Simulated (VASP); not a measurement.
# GeSe in VASP 6.6.1, single-point calculation

INCAR

```
LASPH = .TRUE.
LCHARG = .FALSE.
IBRION = -1
NSW = 0
LWAVE = .FALSE.
ISMEAR = 2
NBANDS = 17
ISIF = 2
NELM = 52
EDIFF = 1E-7
LREAL = .FALSE.
ENCUT = 520
SIGMA = 0.6
GGA = PE
PREC = Accurate
```

KPOINTS

```
KPOINTS created by Atomic Simulation Environment
0
Gamma
8 8 8
0 0 0
```

POSCAR

```
Ge Se
 1.0000000000000000
    -0.0352793865000000    2.8037200846000001    2.8037200846000001
     2.8037200846000001   -0.0352793865000000    2.8037200846000001
     2.8037200846000001    2.8037200846000001   -0.0352793865000000
 Ge  Se
   1   1
Cartesian
  0.0000000000000000  0.0000000000000000  0.0000000000000000
  2.7860803913499996  2.7860803913499996  2.7860803913499996
```

The recommended PBE PAW datasets give the neutral cell 20 valence electrons.

Command

```
mpirun -np 1 vasp_std
```

Q: Predict the outcome of this run.

A: It converged. Results: gap between bands v and c on the k mesh -0.05 eV (bands overlap: a metal); least direct gap on the k mesh 0.09 eV; pressure 0.8 GPa. Band v is the last that the valence electrons fill when counted band by band, and c is the next.

OSZICAR

```
N       E                     dE             d eps       ncg     rms          rms(c)
DAV:   1     0.117559568936E+03    0.11756E+03   -0.10044E+04  2393   0.245E+03
DAV:   2     0.590011414314E+01   -0.11166E+03   -0.10757E+03  2426   0.461E+02
DAV:   3    -0.818450260582E+01   -0.14085E+02   -0.13991E+02  2590   0.101E+02
DAV:   4    -0.853448002630E+01   -0.34998E+00   -0.34964E+00  2695   0.161E+01
DAV:   5    -0.853909720576E+01   -0.46172E-02   -0.46169E-02  2797   0.220E+00    0.306E+00
DAV:   6    -0.843777202097E+01    0.10133E+00   -0.26433E-01  3229   0.327E+00    0.184E+00
DAV:   7    -0.843911085366E+01   -0.13388E-02   -0.46596E-02  2547   0.105E+00    0.883E-01
DAV:   8    -0.844108072968E+01   -0.19699E-02   -0.60577E-03  2885   0.899E-01    0.108E-01
DAV:   9    -0.844095747949E+01    0.12325E-03   -0.90734E-04  3144   0.371E-01    0.376E-02
DAV:  10    -0.844099464273E+01   -0.37163E-04   -0.10330E-04  2631   0.708E-02    0.123E-02
DAV:  11    -0.844099634138E+01   -0.16987E-05   -0.21036E-05  3131   0.636E-02    0.232E-03
DAV:  12    -0.844099643792E+01   -0.96539E-07   -0.14538E-06  2899   0.131E-02    0.167E-03
DAV:  13    -0.844099623097E+01    0.20695E-06   -0.11309E-07  2204   0.500E-03    0.532E-04
DAV:  14    -0.844099616879E+01    0.62178E-07   -0.32451E-08  1385   0.111E-03
   1 F= -.84409962E+01 E0= -.84463425E+01  d E =0.213855E-01
```

One setting is odd (smearing far too wide), but here it hardly changes the result.

On sound settings PBE gives a gap of -0.05 eV on its mesh and a pressure of 0.7 GPa for the intended cell. This run's energy (σ→0) differs from it by -1 meV an atom.

Run time: the VASP run behind this (2 atoms in its input) took 40 s on one MPI rank of Intel Xeon Platinum 8488C. The host was shared with other jobs, which can slow a run.
